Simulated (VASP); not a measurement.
Computed with PBEsol GGA, VASP's PBE PAW potentials (set 64) (plane waves; VASP 6.6.1).

The input files of a VASP run:

### POSCAR
```
Sn(100) slab
56.3729930
  0.0820004290   0.0000000000   0.0000000000
  0.0000000000   0.0820004290   0.0000000000
  0.0000000000   0.0000000000   0.5000000005
Sn
8
Cartesian
  0.0205001072   0.0410002145   0.1479405090
  0.0205001072   0.0000000000   0.1777232977
  0.0615003217   0.0000000000   0.2066684226
  0.0615003217   0.0410002145   0.2356442569
  0.0205001072   0.0410002145   0.2643557436
  0.0205001072   0.0000000000   0.2933315779
  0.0615003217   0.0000000000   0.3222767028
  0.0615003217   0.0410002145   0.3520594915
```

KPOINTS:
```
Regular mesh
0
gamma
  6 6 1
```

### INCAR
```
SYSTEM = Sn(100) slab
PREC = Normal; ENCUT = 400; LREAL = F
LASPH = T
EDIFF = 1E-6; NELM = 100; NELMIN = 4
ALGO = Normal; LMAXMIX = 4
ISMEAR = 1; SIGMA = 0.1
GGA = PS
LWAVE = F; LCHARG = F; LORBIT = 11
LVHAR = T
DIPOL = 0.5 0.5 0.5
LDIPOL = T; IDIPOL = 3
```

POTCAR, in this order: Sn_d (PBE.64 set). Program: vasp_std. Read from the step before: WAVECAR.

The resulting files:

**OSZICAR**
```
       N       E                     dE             d eps       ncg     rms          rms(c)
DAV:   1    -0.310848366371E+02   -0.31085E+02   -0.16769E-05  2000   0.104E-01    0.667E-03
DAV:   2    -0.310848295193E+02    0.71179E-05   -0.22964E-05  1702   0.149E-01    0.396E-03
DAV:   3    -0.310848279319E+02    0.15873E-05   -0.30111E-06  1582   0.494E-02    0.991E-04
DAV:   4    -0.310848283925E+02   -0.46057E-06   -0.48417E-06  2011   0.120E-02
   1 F= -.31084828E+02 E0= -.31084921E+02  d E =0.276789E-03
```

File OUTCAR:
```
------------------------ aborting loop because EDIFF is reached ----------------------------------------
  FORCE on cell =-STRESS in cart. coord.  units (eV):
  Direction    XX          YY          ZZ          XY          YZ          ZX
  --------------------------------------------------------------------------------------
  Total       -1.7141137     -1.0241991      0.4200239      0.0000000      0.0000000      0.0000000
  in kB       -4.5596833     -2.7244537      1.1172981      0.0000000      0.0000000      0.0000000
  external PRESSURE =      -2.0556130 kB  Pullay stress =       0.0000000 kB
  volume of cell :      602.30
      direct lattice vectors                 reciprocal lattice vectors
     4.622609609  0.000000000  0.000000000     0.216328023  0.000000000  0.000000000
     0.000000000  4.622609609  0.000000000     0.000000000  0.216328023  0.000000000
     0.000000000  0.000000000 28.186496528     0.000000000  0.000000000  0.035477981
 POSITION                                       TOTAL-FORCE (eV/Angst)
 -----------------------------------------------------------------------------------
      1.15565      2.31130      8.33985        -0.000000     -0.000000     -0.030951
      1.15565      0.00000     10.01879        -0.000000     -0.000000     -0.012223
      3.46696      0.00000     11.65052        -0.000000     -0.000000     -0.025394
      3.46696      2.31130     13.28397        -0.000000     -0.000000     -0.004509
      1.15565      2.31130     14.90252         0.000000     -0.000000      0.004509
      1.15565      0.00000     16.53598         0.000000     -0.000000      0.025394
      3.46696      0.00000     18.16770        -0.000000     -0.000000      0.012223
      3.46696      2.31130     19.84665        -0.000000      0.000000      0.030951
 -----------------------------------------------------------------------------------
    total drift:                                0.000000      0.000000      0.000000
  FREE ENERGIE OF THE ION-ELECTRON SYSTEM (eV)
  ---------------------------------------------------
  free  energy   TOTEN  =       -31.0848283925 eV

  energy  without entropy=      -31.0851051810  energy(sigma->0) =      -31.08492066

 total charge

# of ion       s       p       d       tot
------------------------------------------
    1        1.293   0.901   9.945  12.139
    2        1.173   1.195   9.963  12.331
    3        1.182   1.152   9.970  12.305
    4        1.178   1.177   9.968  12.322
    5        1.178   1.177   9.968  12.322
    6        1.182   1.152   9.970  12.305
    7        1.173   1.195   9.963  12.331
    8        1.293   0.901   9.945  12.139
--------------------------------------------------
tot          9.652   8.851  79.691  98.193
```
(Selected blocks of OUTCAR.)

The cell is a thin slab with vacuum, built from Sn (diamond, grey tin, stable below 13 °C): (100) face, unreconstructed. The 1×1 surface cell keeps the surface atoms from pairing into dimers, as they do on the real face.
